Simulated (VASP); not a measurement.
VASP runs on HgTe (space group F-43m) share one base input (PBE GGA, plane waves, VASP's PBE PAW potentials (set 64)) and change the settings named in each case.

### POSCAR
```
HgTe
1
    0.0000000000     3.3452570000     3.3452570000
    3.3452570000     0.0000000000     3.3452570000
    3.3452570000     3.3452570000     0.0000000000
Hg Te
1 1
Direct
  0.0000000000   0.0000000000   0.0000000000
  0.2500000000   0.2500000000   0.2500000000
```

**KPOINTS**
```
Automatic mesh
0
Gamma
7 7 7
0 0 0
```

INCAR:
```
EDIFF = 1E-6
ISIF = 2
LMAXMIX = 6   # l cut-off of mixed one-centre charges
LCHARG = .FALSE.
GGA = PE
SYSTEM = HgTe
LASPH = .TRUE.   # aspherical one-centre terms
LWAVE = .FALSE.
ENCUT = 300   # plane-wave cut-off (eV)
ISMEAR = 0
NELM = 100   # most electronic steps
LREAL = .FALSE.   # projection in real space or not
PREC = Accurate
SIGMA = 0.2
ALGO = Normal   # blocked Davidson
```

POTCAR, in this order: Hg Te (PBE.64 set). Program: vasp_std.

Q: The input is changed, and against the base run the pressure falls by 3.41 GPa. Name the change that produced these shifts.
(A) GGA removed, POTCAR Hg Te (LDA.64 set)
(B) GGA_COMPAT = .FALSE., LNONCOLLINEAR = .TRUE., LSORBIT = .TRUE., MAGMOM = 0.0 0.0 0.0 0.0 0.0 0.0, program vasp_ncl
(C) KPOINTS 3×3×3 Γ-centred mesh

A: A, GGA removed, POTCAR Hg Te (LDA.64 set)

The structure comes from a computed database's HgTe entry; how it stands against other phases isn't given here. The cell was not relaxed at this level, and it may have been scaled.
